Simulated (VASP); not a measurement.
# AlCH₃SO₂: constrained RPA: how the levels kept from screening move one pair's Coulomb integrals

AlCH₃SO₂, molecule in box, 8 atoms in the cell. PBE, constrained RPA for the effective Coulomb interaction; PAW potentials O_GW, C_GW, S_GW, Al_GW, H_GW (PBE set).

Room added around the molecule (Å): 8; Target states: HOMO and LUMO; Empty bands asked for: 435; Cutoff of the response function (eV): 80.

## Input

INCAR.step1:
```
SYSTEM = AlH3CSO2
  ALGO = Normal
  EDIFF = 1E-7
  ENCUT = 420
  GGA = PE
  ISMEAR = -1
  LASPH = .TRUE.
  LCHARG = .FALSE.
  LWAVE = .TRUE.
  NELM = 150
  PREC = Accurate
  SIGMA = 0.02
```

INCAR.step2, as INCAR.step1 but for:
```
- NELM = 150
+ LOPTICS = .TRUE.
+ NBANDS = 449
+ NELM = 40
+ NELMIN = 12
```

INCAR.step3:
```
SYSTEM = AlH3CSO2
  ALGO = CRPA
  ENCUT = 420
  ENCUTGW = 80
  GGA = PE
  ISMEAR = -1
  LASPH = .TRUE.
  LCHARG = .FALSE.
  LOCALIZED_BASIS = BLOCH
  LWAVE = .FALSE.
  NBANDS = 452
  NTARGET_STATES = 14 15
  PREC = Accurate
  PRECFOCK = Fast
  SIGMA = 0.02
```

INCAR.step4, as INCAR.step3 but for:
```
+ NCRPA_BANDS = 14 15
```

INCAR.step5 to INCAR.step6 change the same tag again: NCRPA_BANDS = 13 14 15 16, 12 13 14 15 16 17.

KPOINTS:
```
k-points
0
Gamma
  1 1 1
```

POSCAR:
```
AlH3CSO2
1.0
   11.1800000000      0.0000000000      0.0000000000
    0.0000000000     13.1600000000      0.0000000000
    0.0000000000      0.0000000000      9.8300000000
O C S Al H
2 1 1 1 3
Direct
    0.5124373800      0.6517895100      0.5641810700
    0.3693068000      0.3742819100      0.4113428300
    0.5576162800      0.5770022800      0.4809257300
    0.6421869400      0.4650569900      0.5784740600
    0.4821958800      0.4468655000      0.4679552400
    0.5761404300      0.6960524300      0.5932858600
    0.6220706600      0.6051405700      0.4067141400
    0.3578130600      0.3039475700      0.4315361100
```

Commands (each step's output is kept before the next begins):
```
cat potpaw_PBE.64/O_GW/POTCAR potpaw_PBE.64/C_GW/POTCAR potpaw_PBE.64/S_GW/POTCAR potpaw_PBE.64/Al_GW/POTCAR potpaw_PBE.64/H_GW/POTCAR > POTCAR
cp INCAR.step1 INCAR
mpirun -np 4 vasp_std > vasp.out
cp INCAR.step2 INCAR
mpirun -np 4 vasp_std > vasp.out
cp INCAR.step3 INCAR
mpirun -np 4 vasp_std > vasp.out
rm WFULL*.tmp
cp INCAR.step4 INCAR
mpirun -np 4 vasp_std > vasp.out
rm WFULL*.tmp
cp INCAR.step5 INCAR
mpirun -np 4 vasp_std > vasp.out
rm WFULL*.tmp
cp INCAR.step6 INCAR
mpirun -np 4 vasp_std > vasp.out
```

## Result

- Smallest screened Coulomb mean in the table (eV): 5.66
- Largest (eV): 5.71

The same integrals with different levels kept from screening:

| Transitions left out of the screening | Number of target states | Screened Coulomb mean (eV) | Screened exchange between states (eV) | Bare exchange between states (eV) |
|---|---|---|---|---|
| nothing | 2 | 5.66 | 0.13 | 0.26 |
| HOMO and LUMO (bands 14 to 15) | 2 | 5.66 | 0.15 | 0.26 |
| HOMO-1 to LUMO+1 (bands 13 to 16) | 2 | 5.68 | 0.15 | 0.26 |
| HOMO-2 to LUMO+2 (bands 12 to 17) | 2 | 5.71 | 0.15 | 0.26 |

Target levels:

| Band | Energy (eV) | Occupation |
|---|---|---|
| 14 | -5.27 | 1.00 |
| 15 | -1.76 | 0.00 |

VASP 6.6.1 took 214 s on 4 cores (Intel Xeon Platinum 8375C @ 2.90GHz (Ice Lake)), a shared host.
